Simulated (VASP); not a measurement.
Computed with LDA (Ceperley-Alder, Perdew-Zunger), VASP's LDA PAW potentials (set 64) (plane waves; VASP). For the first row: Run with 520 eV cut-off, 10×10×6 Γ-centred mesh, first-order Methfessel-Paxton smearing of 0.10 eV, potentials Te.

```csv
system,energy (eV/atom)
Te (trig),-3.8041
Te atom,-0.4826
```

Atoms are spin-polarised in a large box without symmetry, with the spin fixed by Hund's rule, and the one minority-spin p electron of Te is spread evenly over the three p orbitals. The atom may thus lie above its lowest state, which would make the cohesive energy too large. No zero-point energy is added.  Spin-orbit coupling is left out, which shifts such energies by up to tenths of an eV for the heavy elements here.

The references average (3×(-0.4826))/3 = -0.4826 eV, so the cohesive energy is -0.4826 − (-3.8041) = 3.321 eV/atom. Measured: 2.190 eV/atom at 0 K (as given by Kittel, Introduction to Solid State Physics (2005); 0 K, 1 atm; zero-point vibration energy not added).

The compound is Te in the trig structure.
